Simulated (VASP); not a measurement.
# NiTe2 (R-3m) in VASP: single point with r2SCAN

Aim: the single point of NiTe2 with r2SCAN.

Everything below comes from runs of VASP 6.6.1. Logs are shortened: lines on timing, memory, paths and dates and some standing lists are left out, and cuts for length are marked.

## (1) The cell of the first run

The structure is trigonal, space group R-3m (No. 166). The conventional cell has a = 3.762 Å, b = 3.762 Å, c = 17.390 Å, α = 90.00°, β = 90.00°, γ = 120.00°. Within 3.4 Å of Ni (site symmetry -3m) lie 6 Te at 2.56 Å. Te (site symmetry 3m) has 3 Ni at 2.56 Å and 3 Te at 3.47 Å within 3.5 Å.

## (2) Single point, r2SCAN

POSCAR reads:

```
NiTe2
1.0
    1.8812090434      1.0861165476      5.7965095931
   -1.8812090434      1.0861165476      5.7965095931
    0.0000000000     -2.1722330952      5.7965095931
Ni Te
1 2
Direct
    0.0000000000      0.0000000000      0.0000000000
    0.2556360969      0.2556360969      0.2556360969
    0.7443639031      0.7443639031      0.7443639031
```

INCAR.step1 reads:

```
PREC     = Accurate       # precision mode
ENCUT    = 520            # plane-wave cutoff, eV
ISMEAR   = -1             # smearing method
SIGMA    = 0.02           # smearing width, eV
LREAL    = False          # projectors in reciprocal space
LASPH    = True           # aspherical terms in the spheres
NELM     = 60             # most SCF steps
NBANDS   = 18             # bands
GGA      = PE             # functional
ALGO     = Normal         # electronic algorithm
EDIFF    = 1E-4           # SCF threshold, eV
LWAVE    = True           # write WAVECAR
LCHARG   = False          # write CHGCAR
```

INCAR.step2 reads:

```
PREC     = Accurate       # precision mode
ENCUT    = 520            # plane-wave cutoff, eV
EDIFF    = 1E-7           # SCF threshold, eV
ISMEAR   = -1             # smearing method
SIGMA    = 0.02           # smearing width, eV
LREAL    = False          # projectors in reciprocal space
LASPH    = True           # aspherical terms in the spheres
NELM     = 60             # most SCF steps
ALGO     = Normal         # electronic algorithm
ISIF     = 2              # what is computed and relaxed
LWAVE    = False          # write WAVECAR
LCHARG   = False          # write CHGCAR
METAGGA  = R2SCAN         # meta-GGA
LMIXTAU  = True         
NBANDS   = 18             # bands
ISTART   = 1
```

KPOINTS reads:

```
Automatic mesh
0
Gamma
  6 6 6
```

Potentials or basis: VASP PAW PBE potentials, release 64 (Ni, Te).

Command:

```
> cat potpaw_PBE.64/Ni/POTCAR potpaw_PBE.64/Te/POTCAR > POTCAR
> cp INCAR.step1 INCAR
> mpirun -np 1 vasp_std > vasp.out
> cp INCAR.step2 INCAR
> mpirun -np 1 vasp_std > vasp.out
```

OUTCAR:

```text
PREC = Accurate
   ENCUT = 520
   EDIFF = 1E-7
   ISMEAR = -1
   LREAL = False
   LASPH = True
   NELM = 60
   ISIF = 2
   METAGGA = R2SCAN
   ISTART = 1

 ion  position               nearest neighbor table
   1  0.000  0.000  0.000-   3 2.56   2 2.56   3 2.56   3 2.56   2 2.56   2 2.56
   2  0.256  0.256  0.256-   1 2.56   1 2.56   1 2.56   3 3.47   3 3.47   3 3.47
   3  0.744  0.744  0.744-   1 2.56   1 2.56   1 2.56   2 3.47   2 3.47   2 3.47

  LATTYP: Found a trigonal (rhomboedric) cell.
 ALAT       =     6.1901631709
 COS(alpha) =     0.8152859557

  Lattice vectors:

 A1 = (   1.8812090434,   1.0861165476,   5.7965095931)
 A2 = (  -1.8812090434,   1.0861165476,   5.7965095931)
 A3 = (   0.0000000000,  -2.1722330952,   5.7965095931)

Analysis of symmetry for initial positions (statically):
=====================================================================
 Subroutine PRICEL returns:
 Original cell was already a primitive cell.

 Routine SETGRP: Setting up the symmetry group for a
 trigonal (rhombohedral) supercell.

 Subroutine GETGRP returns: Found 12 space group operations
 (whereof 12 operations were pure point group operations)
 out of a pool of 12 trial point group operations.

The static configuration has the point symmetry D_3d.

Analysis of symmetry for dynamics (positions and initial velocities):
=====================================================================
 Subroutine PRICEL returns:
 Original cell was already a primitive cell.

 Routine SETGRP: Setting up the symmetry group for a
 trigonal (rhombohedral) supercell.

 Subroutine GETGRP returns: Found 12 space group operations
 (whereof 12 operations were pure point group operations)
 out of a pool of 12 trial point group operations.

The dynamic configuration has the point symmetry D_3d.

 Subroutine INISYM returns: Found 12 space group operations
 (whereof 12 operations are pure point group operations),
 and found     1 'primitive' translations

----------------------------------------------------------------------------------------

                                     Primitive cell

  volume of cell :      71.0610

  direct lattice vectors                    reciprocal lattice vectors
     1.881209043  1.086116548  5.796509593     0.265786517  0.153451917  0.057505871
    -1.881209043  1.086116548  5.796509593    -0.265786517  0.153451917  0.057505871
     0.000000000 -2.172233095  5.796509593     0.000000000 -0.306903835  0.057505871

  length of vectors
     6.190163171  6.190163171  6.190163171     0.312244918  0.312244918  0.312244918

[... 83 lines left out ...]
   LREAL  =      F    real-space projection
   EDIFFG = 0.1E-05   stopping-criterion for IOM
   NSW    =      0    number of steps for IOM
   IBRION =     -1    ionic relax: 0-MD 1-quasi-New 2-CG
   NFREE  =      0    steps in history (QN), initial steepest desc. (CG)
   ISIF   =      2    stress and relaxation
   ISYM   =      2    0-nonsym 1-usesym 2-fastsym
   POTIM  = 0.5000    time-step for ionic-motion
   TEBEG  =    0.0;   TEEND  =   0.0 temperature during run
   PSTRESS=    0.0 pullay stress
   NELECT =      22.0000    total number of electrons
   NUPDOWN=      -1.0000    fix difference up-down
   EMIN   =  10.00;   EMAX   =-10.00  energy-range for DOS
   EFERMI =   0.00;   METHOD = LEGACY
   ISMEAR =    -1;   SIGMA  =   0.02  broadening in eV -4-tet -1-fermi 0-gaus
   EFERMI_NEDOS =   21; number of points for ismear=-14 and -15
   IALGO  =     38    algorithm
   IMIX   =      4    mixing-type and parameters
     AMIX     =   0.40;   BMIX     =  1.00
     AMIX_MAG =   1.60;   BMIX_MAG =  1.00
  volume/ion in A,a.u.               =      23.69       159.85
  Fermi-wavevector in a.u.,A,eV,Ry     =   1.107487  2.092847 16.687918  1.226527
  Thomas-Fermi vector in A             =   2.244002
   LORBIT       =      0    0 simple, 1 ext, 2 COOP (PROOUT), +10 PAW based schemes
   METAGGA = R2SCAN    functional components
   LHFCALC =     F    Hartree Fock is set to
   AEXX    =    0.0000 exact exchange contribution
   IVDW    =     0    specifies the selected vdW correction
   LEPSILON=     F    determine dielectric tensor
   LRPA    =     F    only Hartree local field effects (RPA)
 non-spin polarized calculation
  energy-cutoff  :      520.00
  volume of cell :       71.06
 maximum number of plane-waves:      1931
 NGX is ok and might be reduce to    48
   NGX = 23   NGY = 23   NGZ = 23

 number of electron      22.0000005 magnetization

 Free energy of the ion-electron system (eV)
  ---------------------------------------------------
  ext. energy  EPLUGINS =         0.00000000
  ---------------------------------------------------
  free energy    TOTEN  =       -63.38316728 eV

  energy without entropy =      -63.37890475  energy(sigma->0) =      -63.38103602

 E-fermi :   7.4901     XC(G=0): -10.6922

 val. band max:        7.4861152106   @ k =   0.3333   0.3333   0.1667
 cond. band min:       7.4902324413   @ k =  -0.1667   0.3333   0.1667
 fundamental gap:      0.0041172307
 Fermi energy:         7.4901138111

 k-point     1 :       0.0000    0.0000    0.0000
  band No.  band energies     occupation
      1      -6.7154      2.00000
      2      -3.8858      2.00000
      3       1.2833      2.00000
      4       3.6988      2.00000
      5       3.6988      2.00000
      6       4.9285      2.00000
[... 481 lines left out ...]
      5       3.6184      2.00000
      6       3.9729      2.00000
[... 10 lines left out ...]
     17      15.4235      0.00000
     18      16.5857      0.00000

 [... further k-points ...]

------------------------ aborting loop because EDIFF is reached ----------------------------------------

  FORCE on cell =-STRESS in cart. coord.  units (eV):
  Direction    XX          YY          ZZ          XY          YZ          ZX
  --------------------------------------------------------------------------------------
  -------------------------------------------------------------------------------------
  Total        0.6240141      0.6240141      0.2695628      0.0000000     -0.0000000      0.0000000
  in kB       14.0693392     14.0693392      6.0776987      0.0000000     -0.0000000      0.0000000
  external PRESSURE =      11.4054591 kB  Pullay stress =       0.0000000 kB

 VOLUME and BASIS-vectors are now :
 -----------------------------------------------------------------------------
  energy-cutoff  :      520.00
  volume of cell :       71.06
      direct lattice vectors                 reciprocal lattice vectors
     1.881209043  1.086116548  5.796509593     0.265786517  0.153451917  0.057505871
    -1.881209043  1.086116548  5.796509593    -0.265786517  0.153451917  0.057505871
     0.000000000 -2.172233095  5.796509593     0.000000000 -0.306903835  0.057505871

 POSITION                                       TOTAL-FORCE (eV/Angst)
 -----------------------------------------------------------------------------------
      0.00000      0.00000      0.00000        -0.000000     -0.000000      0.000000
      0.00000      0.00000      4.44539         0.000000      0.000000      0.063559
      0.00000      0.00000     12.94414         0.000000      0.000000     -0.063559
 -----------------------------------------------------------------------------------
    total drift:                                0.000000      0.000000      0.000000

  FREE ENERGIE OF THE ION-ELECTRON SYSTEM (eV)
  ---------------------------------------------------
  free  energy   TOTEN  =       -63.3831672838 eV

  energy  without entropy=      -63.3789047492  energy(sigma->0) =      -63.38103602
```

OSZICAR.step1:

```text
N       E                     dE             d eps       ncg     rms          rms(c)
DAV:   1     0.114712848846E+03    0.11471E+03   -0.90629E+03  1160   0.112E+03
DAV:   2    -0.497910222916E+01   -0.11969E+03   -0.11475E+03  1220   0.228E+02
DAV:   3    -0.131969382247E+02   -0.82178E+01   -0.80168E+01  1438   0.660E+01
DAV:   4    -0.133951270105E+02   -0.19819E+00   -0.19730E+00  1460   0.961E+00
DAV:   5    -0.133996141611E+02   -0.44872E-02   -0.44870E-02  1520   0.148E+00    0.144E+01
DAV:   6    -0.180974277753E+02   -0.46978E+01   -0.41293E+01  1238   0.119E+02    0.230E+01
DAV:   7    -0.125339535997E+02    0.55635E+01   -0.89561E+00  1494   0.671E+01    0.578E+00
DAV:   8    -0.124001179744E+02    0.13384E+00   -0.26716E+00  1496   0.285E+01    0.444E+00
DAV:   9    -0.122929372636E+02    0.10718E+00   -0.65293E-01  1352   0.131E+01    0.149E+00
DAV:  10    -0.122933859041E+02   -0.44864E-03   -0.22348E-02  1326   0.113E+00    0.116E+00
DAV:  11    -0.122928427919E+02    0.54311E-03   -0.16279E-03  1364   0.426E-01    0.450E-01
DAV:  12    -0.122927935124E+02    0.49280E-04   -0.24041E-04  1202   0.883E-02
   1 F= -.12292794E+02 E0= -.12290610E+02  d E =-.436693E-02
```

Run time: 4.4 min. Hardware: 1 thread of Intel Xeon Platinum 8488C (Sapphire Rapids), shared host; peak memory 0.37 GiB.

Results:

- Free energy: -63.3832 eV
- Pressure: 1.1 GPa
- Largest force: 0.064 eV/Å
- Band gap on the k mesh: zero (bands 11 and 12 overlap by 1.78 eV)

Forces on the atoms (eV/Å):
```
Ni   0.000  0.000  0.000
Te   0.000  0.000  0.064
Te   0.000  0.000 -0.064
```

Levels at points of the mesh, in eV from the Fermi level:
```tsv
k point	band 9	band 10	band 11	band 12	band 13	band 14
(0.00, 0.00, 0.00)	0.57	0.57	1.52	1.52	1.53	4.85
(0.50, 0.00, 0.00)	-2.32	-2.18	-2.17	0.22	0.94	4.08
(0.50, 0.50, 0.00)	-2.34	-2.24	-1.54	1.82	1.90	2.76
(0.50, 0.50, 0.50)	-1.39	0.18	0.18	1.79	1.79	5.26
```

Caveat: the PAW data sets were made with another functional, which shifts forces and pressure a little; spin-orbit coupling is left out, which moves the levels of the heavy elements. Spin polarisation is off, so any magnetic state and its effect on volume and gap are missing.
